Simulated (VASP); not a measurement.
A convergence study with VASP on AlN (wurtzite): one setting is varied, all else stays as given below, so the limit is that of these other settings.

```xyz
4
Lattice="1.5550 -2.6933 0.0000 1.5550 2.6933 0.0000 0.0000 0.0000 4.9800" Properties=species:S:1:pos:R:3 pbc="T T T"
Al     1.5550    -0.8978     2.4900
Al     1.5550     0.8978     0.0000
N      1.5550    -0.8978     4.3924
N      1.5550     0.8978     1.9024
```

Level of theory: PBEsol GGA, VASP's PBE PAW potentials (set 64) (plane waves; VASP 6.6.1). The tightest run used: 700 eV cut-off, 17×17×9 Γ-centred mesh, Gaussian smearing of 0.050 eV, potentials Al N.

```tsv
setting	E (eV/atom)	pressure (GPa)	irreducible k-points
1×1×1 mesh	-4.7314	11.27	1
2×2×1 mesh	-7.5859	0.43	2
3×3×2 mesh	-7.7827	0.56	6
4×4×2 mesh	-7.8223	0.44	8
```

Problem. These are the cheaper rows. Estimate the results at 17×17×9 mesh, and how far the last row shown lies from them.

Solution. 
| quantity | tightest run | last row shown is off by |
|---|---|---|
| E (eV/atom) | -7.8306 | 0.0083 |
| pressure (GPa) | 0.50 | -0.06 |

The compound is AlN in the wurtzite structure. The cell was not relaxed at this level.
